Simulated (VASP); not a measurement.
# CHSeSF: constrained RPA: how the levels kept from screening move one pair's Coulomb integrals

CHSeSF, molecule in box, 5 atoms in the cell. PBE, constrained RPA for the effective Coulomb interaction; PAW potentials F_GW, C_GW, S_GW, Se_GW, H_GW (PBE set).

Room added around the molecule (Å): 8; Target states: HOMO and LUMO; Empty bands asked for: 317; Cutoff of the response function (eV): 80.

## Input

INCAR.step1:
```
SYSTEM = HCSeSF
ENCUT    = 490            ! plane-wave cutoff, eV
PREC     = Accurate       ! precision mode
ISMEAR   = -1             ! smearing method
SIGMA    = 0.02           ! smearing width, eV
LASPH    = .True.         ! aspherical terms in the spheres
EDIFF    = 1E-7           ! SCF threshold, eV
GGA      = PE             ! functional
ALGO     = Normal         ! electronic algorithm
NELM     = 150            ! most SCF steps
LWAVE    = .True.         ! write WAVECAR
LCHARG   = .False.        ! write CHGCAR
```

INCAR.step2, as INCAR.step1 but for:
```
- NELM = 150
+ NELM = 40
+ NELMIN = 12
+ NBANDS = 329
+ LOPTICS = .True.
```

INCAR.step3:
```
SYSTEM = HCSeSF
ENCUT    = 490            ! plane-wave cutoff, eV
PREC     = Accurate       ! precision mode
ISMEAR   = -1             ! smearing method
SIGMA    = 0.02           ! smearing width, eV
LASPH    = .True.         ! aspherical terms in the spheres
GGA      = PE             ! functional
ALGO     = CRPA           ! electronic algorithm
NBANDS   = 332            ! bands
ENCUTGW  = 80             ! cutoff of the response function
PRECFOCK = Fast         
LOCALIZED_BASIS= BLOCH        
LWAVE    = .False.        ! write WAVECAR
LCHARG   = .False.        ! write CHGCAR
NTARGET_STATES= 12 13         
```

INCAR.step4, as INCAR.step3 but for:
```
+ NCRPA_BANDS = 12 13
```

INCAR.step5 to INCAR.step6 change the same tag again: NCRPA_BANDS = 11 12 13 14, 10 11 12 13 14 15.

KPOINTS:
```
k-points
0
Gamma
  1 1 1
```

POSCAR:
```
HCSeSF
1.0
   10.7200000000      0.0000000000      0.0000000000
    0.0000000000      9.2400000000      0.0000000000
    0.0000000000      0.0000000000     10.6600000000
F C S Se H
1 1 1 1 1
Direct
    0.4240298500      0.4554924300      0.6237195100
    0.4625839500      0.4792153700      0.5071716700
    0.6075559700      0.5593019500      0.4998639800
    0.3731250000      0.4326785700      0.3753799300
    0.6268750000      0.5673214300      0.6246200700
```

Commands (each step's output is kept before the next begins):
```
cat potpaw_PBE.64/F_GW/POTCAR potpaw_PBE.64/C_GW/POTCAR potpaw_PBE.64/S_GW/POTCAR potpaw_PBE.64/Se_GW/POTCAR potpaw_PBE.64/H_GW/POTCAR > POTCAR
cp INCAR.step1 INCAR
mpirun -np 4 vasp_std > vasp.out
cp INCAR.step2 INCAR
mpirun -np 4 vasp_std > vasp.out
cp INCAR.step3 INCAR
mpirun -np 4 vasp_std > vasp.out
rm WFULL*.tmp
cp INCAR.step4 INCAR
mpirun -np 4 vasp_std > vasp.out
rm WFULL*.tmp
cp INCAR.step5 INCAR
mpirun -np 4 vasp_std > vasp.out
rm WFULL*.tmp
cp INCAR.step6 INCAR
mpirun -np 4 vasp_std > vasp.out
```

## Result

- Smallest screened Coulomb mean in the table (eV): 6.65
- Largest (eV): 6.84

The same integrals with different levels kept from screening:

| Transitions left out of the screening | Number of target states | Screened Coulomb mean (eV) | Screened exchange between states (eV) | Bare exchange between states (eV) |
|---|---|---|---|---|
| nothing | 2 | 6.65 | 0.13 | 0.20 |
| HOMO and LUMO (bands 12 to 13) | 2 | 6.65 | 0.16 | 0.20 |
| HOMO-1 to LUMO+1 (bands 11 to 14) | 2 | 6.79 | 0.16 | 0.20 |
| HOMO-2 to LUMO+2 (bands 10 to 15) | 2 | 6.84 | 0.16 | 0.20 |

Target levels:

| Band | Energy (eV) | Occupation |
|---|---|---|
| 12 | -5.24 | 1.00 |
| 13 | -2.63 | 0.00 |

VASP 6.6.1 took 132 s on 4 cores (Intel Xeon Platinum 8488C (Sapphire Rapids)), a shared host.
